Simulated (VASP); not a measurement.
Calculation: PBE GGA, VASP's PBE PAW potentials (set 64) (plane waves; VASP).

VASP input:

POSCAR:
```
Ta16
1.0
  6.6175636850   0.0000000000   0.0000000000
  3.3087818425   4.6793244014   0.0000000000
  0.0000000000   0.0000000000  21.0562424022
Ta
16
Cart
  6.6175636850   2.3396622007   7.1374673938
  3.3087818425   2.3396622007   7.1374673938
  8.2719546063   4.6793244014   7.1374673938
  1.6543909213   0.0000000000   7.1374673938
  3.3087818425   4.6793244014   9.3563251718
  3.3087818425   0.0000000000   9.3563251718
  1.6543909213   2.3396622007   9.3563251718
  4.9631727638   2.3396622007   9.3563251718
  6.6175636850   2.3396622007  11.6999172304
  3.3087818425   2.3396622007  11.6999172304
  8.2719546063   4.6793244014  11.6999172304
  4.9631727638   4.6793244014  11.6999172304
  0.0000000000   0.0000000000  13.9187750084
  6.6175636850   4.6793244014  13.9187750084
  1.6543909213   2.3396622007  13.9187750084
  4.9631727638   2.3396622007  13.9187750084
```

### KPOINTS
```
kpoints
0
gamma
  5 6 1
```

### INCAR
```
! general
SYSTEM  = Ta16
PREC    = Normal
ENCUT   = 400
LREAL   = F   ! projection in real space or not
LASPH   = T

! electronic loop
EDIFF   = 1E-6   ! SCF stop (eV)
NELM    = 100
NELMIN  = 4
ALGO    = Normal
LMAXMIX = 6

! smearing
ISMEAR  = 1
SIGMA   = 0.1

! functional
GGA     = PE   ! PBE

! output
LWAVE   = F
LCHARG  = F
LORBIT  = 11   ! lm-projected
LVHAR   = T

! other
LDIPOL  = T
IDIPOL  = 3
DIPOL   = 0.5 0.5 0.5
```

POTCAR, in this order: Ta (PBE.64 set). Program: vasp_std. Read from the step before: WAVECAR.

Unless said otherwise, spin-orbit coupling is left out, though it shifts the bands of the heavy elements here.

Task: What does the run give for the energy per atom (σ→0), band gap (on the k-mesh)?

Result: 
The energy per atom (σ→0) is -11.296 eV/atom and the band gap (on the k-mesh) comes out as none (metal, semimetal or under 0.01 eV).

File OSZICAR:
```
       N       E                     dE             d eps       ncg     rms          rms(c)
DAV:   1    -0.180737193346E+03   -0.18074E+03   -0.28240E-04  2430   0.464E-02    0.327E-02
DAV:   2    -0.180737460093E+03   -0.26675E-03   -0.27560E-03  2196   0.141E-01    0.754E-02
DAV:   3    -0.180737110152E+03    0.34994E-03   -0.13071E-03  2440   0.105E-01    0.842E-03
DAV:   4    -0.180737117835E+03   -0.76830E-05   -0.76568E-05  2384   0.227E-02    0.163E-03
DAV:   5    -0.180737118212E+03   -0.37688E-06   -0.29311E-06  1442   0.522E-03
   1 F= -.18073712E+03 E0= -.18073990E+03  d E =0.834539E-02
```

The cell is a thin slab with vacuum, built from Ta (bcc): (110) face.
